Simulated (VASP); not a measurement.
VASP runs on CuAs (a trial cell in the CsCl structure, space group Pm-3m) share one base input (PBE GGA, plane waves, VASP's PBE PAW potentials (set 64)) and change the settings named in each case.

### POSCAR
```
CuAs
1
    2.9899140000     0.0000000000     0.0000000000
    0.0000000000     2.9899140000     0.0000000000
    0.0000000000     0.0000000000     2.9899140000
Cu As
1 1
Direct
  0.0000000000   0.0000000000   0.0000000000
  0.5000000000   0.5000000000   0.5000000000
```

### KPOINTS
```
Automatic mesh
0
Gamma
8 8 8
0 0 0
```

**INCAR**
```
! general
SYSTEM  = CuAs
PREC    = Accurate
ENCUT   = 400   ! plane-wave cut-off (eV)
LREAL   = .FALSE.   ! projection in real space or not
LASPH   = .TRUE.   ! aspherical one-centre terms

! electronic loop
EDIFF   = 1E-6   ! SCF stop (eV)
NELM    = 100
ALGO    = Normal   ! blocked Davidson
LMAXMIX = 4   ! l cut-off of mixed one-centre charges

! smearing
ISMEAR  = 0
SIGMA   = 0.05   ! width (eV)

! functional
GGA     = PE   ! PBE

! ions
ISIF    = 2   ! forces and stress, cell fixed

! output
LWAVE   = .FALSE.
LCHARG  = .FALSE.
```

POTCAR, in this order: Cu As (PBE.64 set). Program: vasp_std.

```csv
change,E(σ→0) (eV/atom),pressure (GPa),−TS (eV)
base run,-3.7807,23.05,-0.0015
"LDAU = .TRUE., LDAUJ = 0 0, LDAUL = 2 -1, LDAUTYPE = 2, LDAUU = 1.0 0",-3.6099,?,-0.0014
"LDAU = .TRUE., LDAUJ = 0 0, LDAUL = 2 -1, LDAUTYPE = 2, LDAUU = 2.0 0",-3.4466,22.24,-0.0013
"LDAU = .TRUE., LDAUJ = 0 0, LDAUL = 2 -1, LDAUTYPE = 2, LDAUU = 3.0 0",-3.2907,21.76,-0.0013
"LDAU = .TRUE., LDAUJ = 0 0, LDAUL = 2 -1, LDAUTYPE = 2, LDAUU = 4.0 0",-3.1424,21.34,-0.0015
"LDAU = .TRUE., LDAUJ = 0 0, LDAUL = 2 -1, LDAUTYPE = 2, LDAUU = 5.0 0",-3.0021,21.04,-0.0014
"LDAU = .TRUE., LDAUJ = 0 0, LDAUL = 2 -1, LDAUTYPE = 2, LDAUU = 6.0 0",-2.8699,21.13,-0.0010
"LDAU = .TRUE., LDAUJ = 0 0, LDAUL = 2 -1, LDAUTYPE = 2, LDAUU = 8.0 0",-2.6287,19.68,-0.0010
"LDAU = .TRUE., LDAUJ = 0 0, LDAUL = 2 -1, LDAUTYPE = 2, LDAUU = 5.0 0, LMAXMIX = 2",-3.0021,21.04,-0.0014
```

Problem. What belongs in the gaps?

Solution. 
- LDAU = .TRUE., LDAUJ = 0 0, LDAUL = 2 -1, LDAUTYPE = 2, LDAUU = 1.0 0, pressure (GPa): 22.65

Energies of different potentials or functionals have different zeros.

Left out are runs that ran out of time, are held back, or changed the cell or the kind of run, fixed moments of cells without a moment, rows past the twelfth, gaps on odd meshes, pressures of charged cells and columns that move by less than the noise.

The structure was generated: CuAs was put into the CsCl type (Pm-3m), which need not be its known phase. The cell was not relaxed at this level. Only the 8 × 8 × 8 k-mesh was run, with a narrow smearing for a metal, so the uneven pressures around U = 5 to 8 eV (the small rise at 6 eV above all) may come from the mesh and shouldn't be read as an effect of U.
